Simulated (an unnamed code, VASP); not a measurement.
# TlOsO3: VASP beside the unnamed code, part 2 of 2

Aim: how closely do two programs agree when they are given the same cell, functional and k mesh? The cell is generated by rule, not measured, and may not be a known phase. The cell is taken from a series of runs on this material, whose earlier steps may have relaxed, scaled, displaced or heated it; both programs get it as it stands.

VASP 6.6.1 and the unnamed code.

So far: Starting point; the unnamed code: relaxation of cell and atoms, LDA; VASP: relaxation of cell and atoms, LDA.

## Step 3: VASP: relaxation of cell and atoms, LDA (continued)

Level of this step: VASP Kohn-Sham DFT of a periodic cell, LDA, VASP PAW LDA potentials, recommended, no spin polarisation; plane waves and PAW (Tl_d, Os, O); invented cell (VASP).

Numbers of over 12 decimals in the logs are rounded to 6 here.

OUTCAR, selected parts (step 3):

```text
 ion  position               nearest neighbor table
   1  0.000  0.000  0.000-   3 2.91   4 2.91   5 2.91   4 2.91   5 2.91   3 2.91   5 2.91   5 2.91
                             3 2.91   4 2.91   4 2.91   3 2.91   2 3.56   2 3.56   2 3.56   2 3.56
   2  0.500  0.500  0.500-   3 2.05   4 2.05   5 2.05   3 2.05   4 2.05   5 2.05   1 3.56   1 3.56
                             1 3.56   1 3.56   1 3.56   1 3.56   1 3.56   1 3.56
   3  0.500  0.500  0.000-   2 2.05   2 2.05   1 2.91   1 2.91   1 2.91   1 2.91
   4  0.500  0.000  0.500-   2 2.05   2 2.05   1 2.91   1 2.91   1 2.91   1 2.91
   5  0.000  0.500  0.500-   2 2.05   2 2.05   1 2.91   1 2.91   1 2.91   1 2.91

----------------------------------------------------------------------------------------

  volume of cell :      69.3505

  direct lattice vectors                    reciprocal lattice vectors
     4.108500000  0.000000000  0.000000000     0.243397834  0.000000000  0.000000000
     0.000000000  4.108500000  0.000000000     0.000000000  0.243397834  0.000000000
     0.000000000  0.000000000  4.108500000     0.000000000  0.000000000  0.243397834

 Following reciprocal coordinates:
            Coordinates               Weight
  0.000000  0.000000  0.000000      1.000000
  0.166667  0.000000  0.000000      6.000000
  0.333333  0.000000  0.000000      6.000000
  0.500000  0.000000  0.000000      3.000000
  0.166667  0.166667  0.000000     12.000000
  0.333333  0.166667  0.000000     24.000000
  0.500000  0.166667  0.000000     12.000000
  0.333333  0.333333  0.000000     12.000000
  0.500000  0.333333  0.000000     12.000000
  0.500000  0.500000  0.000000      3.000000
  0.166667  0.166667  0.166667      8.000000
  0.333333  0.166667  0.166667     24.000000
  0.500000  0.166667  0.166667     12.000000
  0.333333  0.333333  0.166667     24.000000
[...]
5      -3.6133      2.00000
      6      -3.5523      2.00000
      7      -3.5040      2.00000
      8      -3.3662      2.00000
      9      -1.4995      2.00000
     10      -0.6713      2.00000
     11       0.1300      2.00000
     12       0.5715      2.00000
     13       0.7426      2.00000
     14       1.5022      2.00000
     15       2.6855      2.00000
     16       3.5743      2.00000
     17       3.7668      2.00000
     18       4.8449      2.00000
     19       5.8628      2.00000
     20       6.7367      1.76182
     21       7.1903      0.00000
     22       9.4352      0.00000
     23      10.9108      0.00000

 k-point    13 :       0.5000    0.1667    0.1667
  band No.  band energies     occupation
      1     -12.7417      2.00000
      2     -12.1268      2.00000
      3     -11.7360      2.00000
      4      -3.6425      2.00000
      5      -3.6417      2.00000
      6      -3.5748      2.00000
      7      -3.5526      2.00000
      8      -3.3223      2.00000
      9      -2.2324      2.00000
     10      -0.9718      2.00000
     11       0.1547      2.00000
     12       0.4854      2.00000
     13       0.5833      2.00000
     14       1.5920      2.00000
     15       2.3917      2.00000
     16       3.6533      2.00000
     17       3.7910      2.00000
     18       5.5371      2.00000
     19       5.6689      2.00000
     20       7.2766      0.00000
     21       7.6123      0.00000
     22       9.4173      0.00000
     23      10.6476      0.00000

 k-point    14 :       0.3333    0.3333    0.1667
  band No.  band energies     occupation
      1     -12.5884      2.00000
      2     -11.9431      2.00000
      3     -11.8473      2.00000
      4      -3.6519      2.00000
      5      -3.6028      2.00000
      6      -3.5988      2.00000
      7      -3.4750      2.00000
      8      -3.3511      2.00000
      9      -1.4964      2.00000
     10      -1.3702      2.00000
     11      -1.0167      2.00000
     12       0.1912      2.00000
     13       0.5442      2.00000
     14       0.7678      2.00000
     15       3.2838      2.00000
     16       3.3433      2.00000
     17       4.1567      2.00000
     18       4.8972      2.00000
     19       6.7183      1.89802
     20       6.7277      1.84178
     21       7.6039      0.00000
     22      10.1513      0.00000
     23      11.4972      0.00000

 k-point    15 :       0.5000    0.3333    0.1667
  band No.  band energies     occupation
      1     -12.5058      2.00000
      2     -11.8859      2.00000
      3     -11.6936      2.00000
      4      -3.6570      2.00000
      5      -3.6224      2.00000
      6      -3.5743      2.00000
      7      -3.5131      2.00000
      8      -3.3182      2.00000
      9      -2.1905      2.00000
     10      -1.3755      2.00000
     11      -1.3215      2.00000
     12       0.1132      2.00000
     13       0.4406      2.00000
     14       0.7567      2.00000
     15       3.1044      2.00000
     16       3.4588      2.00000
     17       4.2785      2.00000
     18       4.9793      2.00000
     19       6.5982      1.99973
     20       7.2502      0.00000
     21       7.9057      0.00000
     22      10.2260      0.00000
     23      11.7253      0.00000

------------------------ aborting loop because EDIFF is reached ----------------------------------------

  FORCE on cell =-STRESS in cart. coord.  units (eV):
  Direction    XX          YY          ZZ          XY          YZ          ZX
  --------------------------------------------------------------------------------------
  augment   136.73345   136.73345   136.73345    -0.00000    -0.00000     0.00000
  -------------------------------------------------------------------------------------
  Total       -0.0001965     -0.0001965     -0.0001965     -0.0000000      0.0000000     -0.0000000
  in kB       -0.0052807     -0.0052807     -0.0052807     -0.0000000      0.0000000     -0.0000000
  external PRESSURE =      -0.0052807 kB  Pullay stress =       0.0000000 kB

 VOLUME and BASIS-vectors are now :
 -----------------------------------------------------------------------------
  energy-cutoff  :      600.00
  volume of cell :       59.63
      direct lattice vectors                 reciprocal lattice vectors
     3.906738188 -0.000000000 -0.000000000     0.255968010  0.000000000 -0.000000000
    -0.000000000  3.906738188 -0.000000000     0.000000000  0.255968010 -0.000000000
     0.000000000  0.000000000  3.906738188     0.000000000  0.000000000  0.255968010

 POSITION                                       TOTAL-FORCE (eV/Angst)
 -----------------------------------------------------------------------------------
      0.00000      0.00000      0.00000         0.000000     -0.000000      0.000000
      1.95337      1.95337      1.95337         0.000000     -0.000000      0.000000
      1.95337      1.95337     -0.00000        -0.000000     -0.000000      0.000000
      1.95337     -0.00000      1.95337         0.000000      0.000000      0.000000
      0.00000      1.95337      1.95337        -0.000000      0.000000      0.000000
 -----------------------------------------------------------------------------------
    total drift:                                0.000000      0.000000      0.000000

  FREE ENERGIE OF THE ION-ELECTRON SYSTEM (eV)
  ---------------------------------------------------
  free  energy   TOTEN  =       -36.7839059330 eV

  energy  without entropy=      -36.7801272207  energy(sigma->0) =      -36.78201658

 reached required accuracy - stopping structural energy minimisation

[... 5 further parts left out ...]
```

This run has no spin polarisation, so a moment on Os, if there is one, isn't seen. Its electron count is odd, so without a moment it is a metal by construction. After so large a change of volume the plane waves of the start cell no longer fit, so the final stress carries a basis-set error.

## Step 4: Differences

Known differences besides the potentials themselves: the two LDA forms differ slightly; the data sets hold 47 valence electrons in the unnamed code (on its default PAW (the set named soft_2) files) and 39 in VASP; the cutoff is 420 eV in the unnamed code and 600 eV in VASP; VASP's log shows a relativistic correction to its local exchange, the unnamed code's none; the unnamed code adds a Pulay correction to the stress that steers its cell, VASP none. Total energies have different zeros and are not compared.

The two programs side by side:

```csv
quantity,unnamed code,VASP,difference
volume (Å³),59.03,59.63,-1.00 %
"edge a after relaxation, in the typed setting (Å)",3.894,3.907,-0.33 %
```

## Step 5: Outcome

* difference in volume (relaxation of cell and atoms, LDA): -1.00 %

In words: The difference in volume is -1.00 % (relaxation of cell and atoms, LDA), within the 1.2 % picked in this series as the mark of a large difference, as far as the stopping tolerances let one tell. The data sets hold unlike numbers of valence electrons (47 in the unnamed code and 39 in VASP), so part of the differences may come from the potentials. Such differences can come from data sets, numerical settings and the points named under the comparisons, not from the functional's error against experiment.

Measured cost of the runs behind these results (cell relaxation, LDA, TlOsO3, 5 atoms, k-mesh 6×6×6), on shared hosts:

| program | cutoff | hardware | wall time |
| --- | --- | --- | --- |
| VASP | 600 eV | 1 MPI rank of an x86-64 processor (model not recorded) | not given |
| unnamed code | 420 eV | 4 threads of Arm Neoverse V1 | 5 s |

[Lines on the potential files, build, host, timing and source positions are cut from VASP's logs without a mark.]

[Logs are printed without paths, hosts, clocks, repeated set-up lines and the standing remarks that a program may print on its own settings, such as how far it seeks lower states.]

[Hosts, paths, dates, database ids (printed as entryN), source tags and the programs' standing remarks are cut or masked in the printed files.]

[VASP runs that did not converge can be left out without a line of their own.]
